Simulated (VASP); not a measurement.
Computed with PBEsol GGA, VASP's PBE PAW potentials (set 64) (plane waves; VASP 6.6.1).

VASP ran on this input.

POSCAR:
```
PbF2
1.0
  0.0000000000   2.7833456224   2.7833456224
  2.7833456224   0.0000000000   2.7833456224
  2.7833456224   2.7833456224   0.0000000000
Pb F
1 2
Cart
  0.0000000000   0.0000000000   0.0000000000
  1.3916728112   1.3916728112   1.3916728112
  4.1750184336   4.1750184336   4.1750184336
```

**INCAR**
```
PSTRESS=200   ! kbar
NSW=40   ! most ionic steps
SIGMA=0.05
PREC=Accurate
EDIFFG=-0.02
LCHARG=.FALSE.
LWAVE=.FALSE.
ISMEAR=0
IBRION=2
SYSTEM=PbF2
NELM=100   ! most electronic steps
EDIFF=1E-6   ! SCF stop (eV)
LASPH=.TRUE.   ! aspherical one-centre terms
ENCUT=620   ! plane-wave cut-off (eV)
LMAXMIX=4   ! l cut-off of mixed one-centre charges
GGA=PS   ! PBEsol
LREAL=.FALSE.
ALGO=Normal   ! blocked Davidson
ISIF=3
```

### KPOINTS
```
Regular mesh
0
gamma
 7 7 7
0 0 0
```

POTCAR, in this order: Pb_d F (PBE.64 set). Program: vasp_std.

Output

OSZICAR:
```
       N       E                     dE             d eps       ncg     rms          rms(c)
DAV:   1     0.329099214438E+03    0.32910E+03   -0.17103E+04   722   0.214E+03
DAV:   2     0.139805005331E+02   -0.31512E+03   -0.30433E+03   772   0.511E+02
DAV:   3    -0.150342500955E+02   -0.29015E+02   -0.28734E+02   838   0.165E+02
DAV:   4    -0.158446778963E+02   -0.81043E+00   -0.80919E+00   792   0.283E+01
DAV:   5    -0.158700717084E+02   -0.25394E-01   -0.25393E-01   900   0.520E+00    0.690E+00
DAV:   6    -0.145046436504E+02    0.13654E+01   -0.69262E+00   974   0.257E+01    0.220E+00
DAV:   7    -0.145026581305E+02    0.19855E-02   -0.26800E-01   740   0.417E+00    0.133E+00
DAV:   8    -0.145009446218E+02    0.17135E-02   -0.65654E-02   744   0.368E+00    0.445E-01
DAV:   9    -0.144985116063E+02    0.24330E-02   -0.11085E-02   924   0.117E+00    0.106E-01
DAV:  10    -0.144993814007E+02   -0.86979E-03   -0.16615E-03   724   0.385E-01    0.370E-02
DAV:  11    -0.144994123282E+02   -0.30927E-04   -0.86647E-05   768   0.129E-01    0.138E-02
DAV:  12    -0.144994164604E+02   -0.41322E-05   -0.44623E-05   752   0.906E-02    0.653E-03
DAV:  13    -0.144994159246E+02    0.53579E-06   -0.53991E-06   704   0.368E-02
   1 F= -.91160881E+01 E0= -.91160881E+01  d E =-.911609E+01
```

**OUTCAR**
```
------------------------ aborting loop because EDIFF is reached ----------------------------------------
  FORCE on cell =-STRESS in cart. coord.  units (eV):
  Direction    XX          YY          ZZ          XY          YZ          ZX
  --------------------------------------------------------------------------------------
  Total        5.3510075      5.3510075      5.3510075      0.0000000      0.0000000     -0.0000000
  in kB      198.7992470    198.7992470    198.7992470      0.0000000      0.0000000     -0.0000000
  external PRESSURE =      -1.2007530 kB  Pullay stress =     200.0000000 kB
  volume of cell :       43.13
      direct lattice vectors                 reciprocal lattice vectors
     0.000000000  2.783345622  2.783345622    -0.179639925  0.179639925  0.179639925
     2.783345622  0.000000000  2.783345622     0.179639925 -0.179639925  0.179639925
     2.783345622  2.783345622  0.000000000     0.179639925  0.179639925 -0.179639925
 POSITION                                       TOTAL-FORCE (eV/Angst)
 -----------------------------------------------------------------------------------
      0.00000      0.00000      0.00000         0.000000     -0.000000      0.000000
      1.39167      1.39167      1.39167        -0.000000     -0.000000     -0.000000
      4.17502      4.17502      4.17502         0.000000      0.000000      0.000000
 -----------------------------------------------------------------------------------
    total drift:                                0.000000     -0.000000      0.000000
  FREE ENERGIE OF THE ION-ELECTRON SYSTEM (eV)
  ---------------------------------------------------
  free  energy   TOTEN  =       -14.4994159246 eV

  energy  without entropy=      -14.4994159246  energy(sigma->0) =      -14.49941592
  enthalpy is  TOTEN    =        -9.1160881470 eV   P V=        5.3833277776

 reached required accuracy - stopping structural energy minimisation
```
(Selected blocks of OUTCAR.)

The compound is PbF2 in the fluorite structure, the β form. It was relaxed first under an external pressure of 20 GPa. Fluorite is not the stable form at this pressure: PbF2 goes over to denser structures, first the cotunnite type, and the cubic symmetry of the cell keeps the run from leaving fluorite.
